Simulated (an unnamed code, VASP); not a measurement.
# GaAsH2 (GaAs wire along [110], 8 atoms a period, H-terminated) in two plane-wave programs, part 2 of 2

Wanted: the spread between two codes on one cell, functional and k mesh. The cell is taken from a series of runs on this material, whose earlier steps may have relaxed, scaled, displaced or heated it; both programs get it as it stands.

VASP 6.6.1 and the unnamed code.

So far: Starting point; the unnamed code: single point, PBE, spin-orbit coupling.

## Step 3: VASP: single point, PBE, spin-orbit coupling

Level of this step: PBE, spin-orbit coupling; plane waves and PAW (H, Ga_d, As) (VASP).

The same cell, functional, mesh and smearing now go to VASP, with its own data sets.

Lines of VASP's logs that name or quote its potential files are left out.

Contents of INCAR:

```
SYSTEM = GaAsH2
PREC = Accurate
ENCUT = 400
EDIFF = 1E-06
NELM = 200
ISMEAR = -1
SIGMA = 0.05
LREAL = .FALSE.
ALGO = Normal
GGA = PE
LNONCOLLINEAR = .TRUE.
MAGMOM = 0 0 0 0 0 0 0 0 0 0 0 0 0 0 0 0 0 0 0 0 0 0 0 0 0 0 0 0 0 0 0 0 0 0 0 0 0 0 0 0 0 0 0 0 0 0 0 0
NBANDS = 112
GGA_COMPAT = .FALSE.
LASPH = .TRUE.
LSORBIT = .TRUE.
LORBIT = 11
LWAVE = .FALSE.
LCHARG = .FALSE.
ISIF = 2
EFERMI = MIDGAP
KPAR = 4
```

Contents of POSCAR:

```
GaAsH2
1.0
   15.7950000000      0.0000000000      0.0000000000
    0.0000000000     13.4460000000      0.0000000000
    0.0000000000      0.0000000000      4.1444656179
H Ga As
8 4 4
Direct
    0.4050197670      0.2450338090      0.0000000000
    0.2249210400      0.6030035650      0.5000000000
    0.2249210400      0.3969964350      0.5000000000
    0.6034080820      0.7327290740      0.5000000000
    0.6034080820      0.2672709260      0.5000000000
    0.4050197670      0.7549661910      0.0000000000
    0.7846363970      0.5851383470      0.0000000000
    0.7846363970      0.4148616530      0.0000000000
    0.4490090370      0.3492691190      0.0000000000
    0.2712096710      0.5000000000      0.5000000000
    0.6313504720      0.5000000000      0.5000000000
    0.4490090370      0.6507308810      0.0000000000
    0.5410714770      0.6459128010      0.5000000000
    0.5410714770      0.3540871990      0.5000000000
    0.3641173340      0.5000000000      0.0000000000
    0.7213778650      0.5000000000      0.0000000000
```

Contents of KPOINTS:

```
Automatic mesh
0
Gamma
1 1 13
0 0 0
```

PAW data sets: H, Ga_d and As (PBE family, release 64).

On the command line:

```console
$ mpirun -np 4 vasp_ncl
```

Numbers of over 12 decimals in the logs are rounded to 6 here.

Output:

```text
[banner, memory and clock lines left out]
running    4 mpi-ranks, on    1 nodes
 distrk:  each k-point on    1 cores,    4 groups
 distr:  one band on    1 cores,    1 groups

 POSCAR found type information on POSCAR H GaAs
 POSCAR found :  3 types and      16 ions
 LDA part: xc-table for (Slater+PW92), standard interpolation
 POSCAR, INCAR and KPOINTS ok, starting setup
 FFT: planning ... GRIDC
 FFT: planning ... GRID_SOFT
 FFT: planning ... GRID
 WAVECAR not read
 entering main loop
       N       E                     dE             d eps       ncg     rms          rms(c)
DAV:   1     0.488083946721E+03    0.48808E+03   -0.27797E+04  1872   0.987E+02
DAV:   2     0.638530844602E+01   -0.48170E+03   -0.46208E+03  2176   0.255E+02
DAV:   3    -0.558956904146E+02   -0.62281E+02   -0.61764E+02  1936   0.988E+01
DAV:   4    -0.599742162772E+02   -0.40785E+01   -0.40674E+01  2216   0.282E+01
DAV:   5    -0.600398153498E+02   -0.65599E-01   -0.65548E-01  2216   0.368E+00    0.990E+00
DAV:   6    -0.579421723572E+02    0.20976E+01   -0.11169E+00  2280   0.167E+01    0.557E+00
DAV:   7    -0.571080803610E+02    0.83409E+00   -0.32142E+00  1864   0.108E+01    0.119E+00
DAV:   8    -0.571073279134E+02    0.75245E-03   -0.92864E-01  2032   0.674E+00    0.816E-01
DAV:   9    -0.570869536709E+02    0.20374E-01   -0.10470E-01  1984   0.205E+00    0.332E-01
DAV:  10    -0.570820429186E+02    0.49108E-02   -0.19996E-02  2400   0.621E-01    0.206E-01
DAV:  11    -0.570821674436E+02   -0.12453E-03   -0.14403E-03  2104   0.226E-01    0.117E-01
DAV:  12    -0.570817730958E+02    0.39435E-03   -0.20307E-03  1832   0.230E-01    0.675E-02
DAV:  13    -0.570833817197E+02   -0.16086E-02   -0.88926E-04  1936   0.118E-01    0.447E-02
DAV:  14    -0.570849620472E+02   -0.15803E-02   -0.46845E-04  1736   0.120E-01    0.194E-02
[...]
DAV:  18    -0.570861132576E+02   -0.25044E-03   -0.11646E-05  1848   0.149E-02    0.364E-03
DAV:  19    -0.570863733266E+02   -0.26007E-03   -0.16699E-05  1584   0.122E-02    0.305E-03
DAV:  20    -0.570864637938E+02   -0.90467E-04   -0.53430E-06  1584   0.560E-03    0.197E-03
DAV:  21    -0.570865452620E+02   -0.81468E-04   -0.80513E-06  1416   0.512E-03    0.110E-03
DAV:  22    -0.570865498659E+02   -0.46040E-05   -0.31788E-07  1488   0.215E-03    0.748E-04
DAV:  23    -0.570865555905E+02   -0.57245E-05   -0.46628E-07  1256   0.178E-03    0.404E-04
DAV:  24    -0.570865574236E+02   -0.18331E-05   -0.17505E-07  1304   0.122E-03    0.309E-04
DAV:  25    -0.570865581056E+02   -0.68201E-06   -0.52782E-08  1248   0.961E-04
   1 F= -.57086558E+02 E0= -.57086558E+02  d E =-.324219E-06  mag=     0.0000    -0.0000    -0.0000
```

From OUTCAR (step 3):

```text
ion  position               nearest neighbor table
   1  0.405  0.245  0.000-   9 1.56
   2  0.225  0.603  0.500-  10 1.57
   3  0.225  0.397  0.500-  10 1.57
   4  0.603  0.733  0.500-  13 1.53
   5  0.603  0.267  0.500-  14 1.53
   6  0.405  0.755  0.000-  12 1.56
   7  0.785  0.585  0.000-  16 1.52
   8  0.785  0.415  0.000-  16 1.52
   9  0.449  0.349  0.000-   1 1.56  15 2.43  14 2.53  14 2.53
  10  0.271  0.500  0.500-   2 1.57   3 1.57  15 2.54  15 2.54
  11  0.631  0.500  0.500-  13 2.43  14 2.43  16 2.51  16 2.51
  12  0.449  0.651  0.000-   6 1.56  15 2.43  13 2.53  13 2.53
  13  0.541  0.646  0.500-   4 1.53  11 2.43  12 2.53  12 2.53
  14  0.541  0.354  0.500-   5 1.53  11 2.43   9 2.53   9 2.53
  15  0.364  0.500  0.000-   9 2.43  12 2.43  10 2.54  10 2.54
  16  0.721  0.500  0.000-   7 1.52   8 1.52  11 2.51  11 2.51

  LATTYP: Found a simple orthorhombic cell.
 ALAT       =     4.1444656179
 B/A-ratio  =     3.2443265887
 C/A-ratio  =     3.8111065349

 Subroutine GETGRP returns: Found  4 space group operations
 (whereof  4 operations were pure point group operations)

The static configuration has the point symmetry C_2v.

 Found      7 irreducible k-points:

   k-points           NKPTS =      7   k-points in BZ     NKDIM =      7   number of bands    NBANDS=    112

   dimension x,y,z NGX =   108 NGY =   90 NGZ =   28
   dimension x,y,z NGXF=   216 NGYF=  180 NGZF=   56

   ENCUT  =  400.0 eV  29.40 Ry    5.42 a.u.  25.76 21.93  6.76*2*pi/ulx,y,z

   NELECT =      80.0000    total number of electrons

 k-points in reciprocal lattice and weights: Automatic mesh
   0.00000000  0.00000000  0.00000000       0.077
   0.00000000  0.00000000  0.07692308       0.154
   0.00000000  0.00000000  0.15384615       0.154
   0.00000000  0.00000000  0.23076923       0.154
   0.00000000  0.00000000  0.30769231       0.154
   0.00000000  0.00000000  0.38461538       0.154
   0.00000000  0.00000000  0.46153846       0.154

 average (electrostatic) potential at core
       1 -38.4128       2 -37.6507       3 -37.6507       4 -40.4811       5 -40.4811
       6 -38.4128       7 -41.3422       8 -41.3422       9 -72.6571      10 -71.7367
      11 -73.6884      12 -72.6571      13 -57.3016      14 -57.3016      15 -56.3081
      16 -58.3486

 E-fermi :  -2.3484

 k-point     1 :       0.0000    0.0000    0.0000
  band No.  band energies     occupation
    ...
     76      -4.0070      1.00000
     77      -3.8264      1.00000
     78      -3.8264      1.00000
     79      -3.0248      1.00000
     80      -3.0248      1.00000
     81      -1.6756      0.00000
     82      -1.6756      0.00000
     83      -0.8911      0.00000
     84      -0.8911      0.00000
     85      -0.7792      0.00000
    ...

 k-point     2 :       0.0000    0.0000    0.0769
  band No.  band energies     occupation
    ...
     76      -4.0120      1.00000
     77      -3.8385      1.00000
     78      -3.7787      1.00000
     79      -3.2369      1.00000
     80      -3.1605      1.00000
     81      -1.3765      0.00000
     82      -1.3758      0.00000
     83      -0.6496      0.00000
     84      -0.6289      0.00000
     85      -0.5288      0.00000
    ...

 k-point     3 :       0.0000    0.0000    0.1538
  band No.  band energies     occupation
    ...
     76      -4.0667      1.00000
     77      -4.0038      1.00000
     78      -3.9694      1.00000
     79      -3.4721      1.00000
     80      -3.3764      1.00000
     81      -0.7706      0.00000
     82      -0.7618      0.00000
     83      -0.3094      0.00000
     84      -0.2804      0.00000
     85      -0.1366      0.00000
    ...

  Total       -0.4489097     -0.2466253     -0.4516790      0.0000000      0.0000000      0.0000000
  in kB       -0.8171246     -0.4489178     -0.8221655      0.0000000      0.0000000      0.0000000
  external PRESSURE =      -0.6960693 kB  Pullay stress =       0.0000000 kB

  energy-cutoff  :      400.00
  volume of cell :      880.20
      direct lattice vectors                 reciprocal lattice vectors
    15.795000000  0.000000000  0.000000000     0.063311174  0.000000000  0.000000000
     0.000000000 13.446000000  0.000000000     0.000000000  0.074371560  0.000000000
     0.000000000  0.000000000  4.144465618     0.000000000  0.000000000  0.241285631

 POSITION                                       TOTAL-FORCE (eV/Angst)
 -----------------------------------------------------------------------------------
      6.39729      3.29472      0.00000         0.007579      0.016124     -0.000000
      3.55263      8.10799      2.07223         0.006986     -0.012496     -0.000000
      3.55263      5.33801      2.07223         0.006986      0.012496     -0.000000
      9.53083      9.85228      2.07223         0.058205      0.066991      0.000000
      9.53083      3.59372      2.07223         0.058205     -0.066991     -0.000000
      6.39729     10.15128      0.00000         0.007579     -0.016124     -0.000000
     12.39333      7.86777      0.00000         0.061362      0.070762     -0.000000
     12.39333      5.57823      0.00000         0.061362     -0.070762     -0.000000
      7.09210      4.69627      0.00000        -0.019481     -0.032684     -0.000000
      4.28376      6.72300      2.07223        -0.034607     -0.000000     -0.000000
      9.97218      6.72300      2.07223         0.007577     -0.000000     -0.000000
      7.09210      8.74973      0.00000        -0.019481      0.032684     -0.000000
      8.54622      8.68494      2.07223        -0.049074     -0.055878     -0.000000
      8.54622      4.76106      2.07223        -0.049074      0.055878     -0.000000
      5.75123      6.72300      0.00000        -0.001113     -0.000000     -0.000000
     11.39416      6.72300      0.00000        -0.103011     -0.000000     -0.000000
 -----------------------------------------------------------------------------------
    total drift:                               -0.000648      0.000000      0.000000

  FREE ENERGIE OF THE ION-ELECTRON SYSTEM (eV)
  ---------------------------------------------------
  free  energy   TOTEN  =       -57.0865581056 eV

  energy  without entropy=      -57.0865577814  energy(sigma->0) =      -57.08655794

 Spin-Orbit-Coupling matrix elements
 Ion:    1  E_soc:      0.0000000
 Ion:    2  E_soc:      0.0000000
 Ion:    3  E_soc:      0.0000000
 Ion:    4  E_soc:      0.0000001
 Ion:    5  E_soc:      0.0000001
 Ion:    6  E_soc:      0.0000000
 Ion:    7  E_soc:      0.0000001
 Ion:    8  E_soc:      0.0000001
 Ion:    9  E_soc:     -0.0119844
 Ion:   10  E_soc:     -0.0121616
 Ion:   11  E_soc:     -0.0119116
 Ion:   12  E_soc:     -0.0119844
 Ion:   13  E_soc:     -0.0226939
 Ion:   14  E_soc:     -0.0226939
 Ion:   15  E_soc:     -0.0235718
 Ion:   16  E_soc:     -0.0216925

 total charge
# of ion       s       p       d       tot
------------------------------------------
    1        0.531   0.009   0.000   0.540
    2        0.536   0.009   0.000   0.545
    3        0.536   0.009   0.000   0.545
    4        0.533   0.016   0.000   0.550
    5        0.533   0.016   0.000   0.550
    6        0.531   0.009   0.000   0.540
    7        0.534   0.017   0.000   0.551
    8        0.534   0.017   0.000   0.551
    9        0.884   0.819   9.988  11.691
   10        0.880   0.875   9.989  11.744
   11        0.882   0.792   9.985  11.659
   12        0.884   0.819   9.988  11.691
   13        1.204   1.599   0.042   2.845
   14        1.204   1.599   0.042   2.845
   15        1.203   1.583   0.027   2.812
   16        1.197   1.626   0.057   2.880
--------------------------------------------------
tot         12.606   9.815  40.117  62.538

 magnetization (x)
# of ion       s       p       d       tot
------------------------------------------
    1        0.000   0.000   0.000   0.000
    2        0.000   0.000   0.000   0.000
    3        0.000   0.000   0.000   0.000
    4        0.000   0.000   0.000   0.000
    5        0.000   0.000   0.000   0.000
    6        0.000   0.000   0.000   0.000
    7        0.000   0.000   0.000   0.000
    8        0.000   0.000   0.000   0.000
    9        0.000   0.000   0.000   0.000
   10        0.000   0.000   0.000   0.000
   11        0.000   0.000   0.000   0.000
   12        0.000   0.000   0.000   0.000
   13        0.000   0.000   0.000   0.000
   14        0.000   0.000   0.000   0.000
   15        0.000   0.000   0.000   0.000
   16        0.000   0.000   0.000   0.000
--------------------------------------------------
tot          0.000   0.000   0.000   0.000

 magnetization (y)
# of ion       s       p       d       tot
------------------------------------------
    1        0.000   0.000   0.000   0.000
    2        0.000   0.000   0.000   0.000
    3        0.000   0.000   0.000   0.000
    4        0.000   0.000   0.000   0.000
    5        0.000   0.000   0.000   0.000
    6        0.000   0.000   0.000   0.000
    7        0.000   0.000   0.000   0.000
    8        0.000   0.000   0.000   0.000
    9        0.000   0.000   0.000   0.000
   10        0.000   0.000   0.000   0.000
   11        0.000   0.000   0.000   0.000
   12        0.000   0.000   0.000   0.000
   13        0.000   0.000   0.000   0.000
   14        0.000   0.000   0.000   0.000
   15        0.000   0.000   0.000   0.000
   16        0.000   0.000   0.000   0.000
--------------------------------------------------
tot          0.000   0.000   0.000   0.000

 magnetization (z)
# of ion       s       p       d       tot
------------------------------------------
    1        0.000   0.000   0.000   0.000
    2       -0.000  -0.000   0.000  -0.000
    3        0.000   0.000   0.000   0.000
    4        0.000  -0.000   0.000  -0.000
    5       -0.000   0.000   0.000   0.000
    6       -0.000  -0.000   0.000  -0.000
    7       -0.000   0.000   0.000  -0.000
    8        0.000  -0.000   0.000   0.000
    9        0.000  -0.000   0.000   0.000
   10        0.000   0.000   0.000   0.000
   11        0.000   0.000   0.000   0.000
   12       -0.000   0.000  -0.000  -0.000
   13       -0.000  -0.000   0.000  -0.000
   14        0.000   0.000  -0.000   0.000
   15        0.000   0.000   0.000   0.000
   16        0.000   0.000   0.000   0.000
--------------------------------------------------
tot          0.000   0.000   0.000   0.000

[... 3 further parts left out ...]
```

## Step 4: Comparison

Known differences besides the potentials themselves: spin-orbit coupling enters by fully relativistic files in the unnamed code and inside the spheres in VASP; the data sets hold 120 valence electrons in the unnamed code (on its fully relativistic PAW (standard-fr) files) and 80 in VASP; the cutoff is 420 eV in the unnamed code and 400 eV in VASP. Total energies have different zeros and are not compared.

Compared:

| quantity | unnamed code | VASP | difference |
| --- | --- | --- | --- |
| gap on the k mesh (eV) | 1.353 | 1.349 | +0.004 |

A gap on the mesh is an upper bound, since the band edges may lie between its points.

## Step 5: Outcome

```
difference in gap on the k mesh (single point, PBE, spin-orbit coupling) : 0.0042 eV
```

The difference in gap on the k mesh is 0.0042 eV (single point, PBE, spin-orbit coupling), within the 0.08 eV picked in this series as the mark of a large difference. The data sets hold unlike numbers of valence electrons (120 in the unnamed code and 80 in VASP), so part of the differences may come from the potentials. How closely two codes agree says nothing of how well the functional describes the real material.

[Lines on the potential files, build, host, timing and source positions are cut from VASP's logs without a mark.]

[Logs are printed without paths, hosts, clocks, repeated set-up lines and the standing remarks that a program may print on its own settings, such as how far it seeks lower states.]

[Hosts, paths, dates, database ids (printed as entryN), source tags and the programs' standing remarks are cut or masked in the printed files.]

[VASP runs that did not converge can be left out without a line of their own.]
